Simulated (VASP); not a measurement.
All values below come from PBEsol GGA, VASP's PBE PAW potentials (set 64) (plane waves; VASP).

VASP ran on this input.

### KPOINTS
```
kpoints
0
G
 8 8 8
```

POSCAR:
```
ZnSe
1
    0.0000000000     2.7124537012     2.7124537012
    2.7124537012     0.0000000000     2.7124537012
    2.7124537012     2.7124537012     0.0000000000
Zn Se
1 1
Direct
  0.0000000000   0.0000000000   0.0000000000
  0.2500000000   0.2500000000   0.2500000000
```

**INCAR**
```
ALGO=Normal
EDIFF=1E-6
EDIFFG=-0.02
ENCUT=500
GGA=PS
IBRION=2
ISIF=3
ISMEAR=0
LASPH=.TRUE.
LCHARG=.FALSE.
LMAXMIX=4
LREAL=.FALSE.
LWAVE=.FALSE.
NELM=100
NSW=40
PREC=Accurate
PSTRESS=100
SIGMA=0.05
SYSTEM=ZnSe
```

POTCAR, in this order: Zn Se (PBE.64 set). Program: vasp_std.

Predict the energy per atom (σ→0) and band gap (on the k-mesh).

```yaml
energy per atom (σ→0): -3.317 eV/atom
band gap (on the k-mesh): 1.72 eV
```

### OSZICAR
```
...
DAV:   6    -0.665810706854E+01    0.29828E+00   -0.86788E-01   932   0.364E+01    0.470E+00
DAV:   7    -0.663776866122E+01    0.20338E-01   -0.26737E-01   839   0.563E+00    0.201E+00
DAV:   8    -0.663504402379E+01    0.27246E-02   -0.44559E-03   962   0.815E-01    0.537E-01
DAV:   9    -0.663466796272E+01    0.37606E-03   -0.95642E-04   899   0.502E-01    0.674E-02
DAV:  10    -0.663470859170E+01   -0.40629E-04   -0.31220E-04   994   0.238E-01    0.304E-02
DAV:  11    -0.663469615230E+01    0.12439E-04   -0.41537E-05  1055   0.879E-02    0.603E-03
DAV:  12    -0.663469573630E+01    0.41599E-06   -0.88258E-06   884   0.278E-02
   1 F= -.41435082E+01 E0= -.41435082E+01  d E =-.414351E+01
```

The compound is ZnSe in the zinc blende structure. It was relaxed first under an external pressure of 10 GPa. With PSTRESS set, F and E0 in the last line of OSZICAR include the pressure–volume term, so they are enthalpies per cell; the energy per atom above leaves that term out.
